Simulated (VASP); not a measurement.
Set up this calculation in VASP 6.6.1, as the native input.

```yaml
Task: single point
Functional: PBE
Dispersion: D3(BJ)
Potentials_or_basis: VASP PAW PBE potentials, release 64 (Si, S, Se)
Cutoff: 520 eV
k_mesh: 9 × 9 × 1
Occupations: gaussian, width 0.1 eV
Spin: no spin polarisation
Dipole_correction: yes
Further_INCAR_settings: ALGO = Normal; EDIFF = 1e-06; NBANDS = 15
```

The structure of SiSeS lies in POSCAR:

```
SiSeS
1.0
    2.9118701600      0.0000000000      0.0000000000
   -1.4559350800      2.5217535311      0.0000000000
    0.0000000000      0.0000000000     32.0000000000
Si S Se
1 1 1
Direct
    0.0000000000      0.0000000000      0.5000000000
    0.3333333333      0.6666666667      0.5427144869
    0.3333333333      0.6666666667      0.4572855131
```

The cell was built by a generator and needn't be a form met in nature.

The input as run:

INCAR

```
ALGO = Normal
DIPOL = 0.5 0.5 0.500
EDIFF = 1E-6
ENCUT = 520
GGA = PE
IDIPOL = 3
ISIF = 2
ISMEAR = 0
IVDW = 12
LASPH = True
LCHARG = False
LDIPOL = True
LREAL = False
LWAVE = False
NBANDS = 15
NELM = 100
PREC = Accurate
SIGMA = 0.1
```

KPOINTS

```
k-points
0
Gamma
  9 9 1
```

Potentials or basis: VASP PAW PBE potentials, release 64 (Si, S, Se).

Command:

```console
$ cat potpaw_PBE.64/Si/POTCAR potpaw_PBE.64/S/POTCAR potpaw_PBE.64/Se/POTCAR > POTCAR
$ mpirun -np 1 vasp_std > vasp.out
```

It gave:

```
Largest force              : 7.979 eV/Å
Band gap on the k mesh     : none (metal or under the smearing width)
Dispersion energy per atom : -0.359 eV
```

Run time: 99 s on 1 thread of Intel(R) Xeon(R) Platinum 8488C (Sapphire Rapids), with other jobs on the host, peak memory 0.37 GiB.
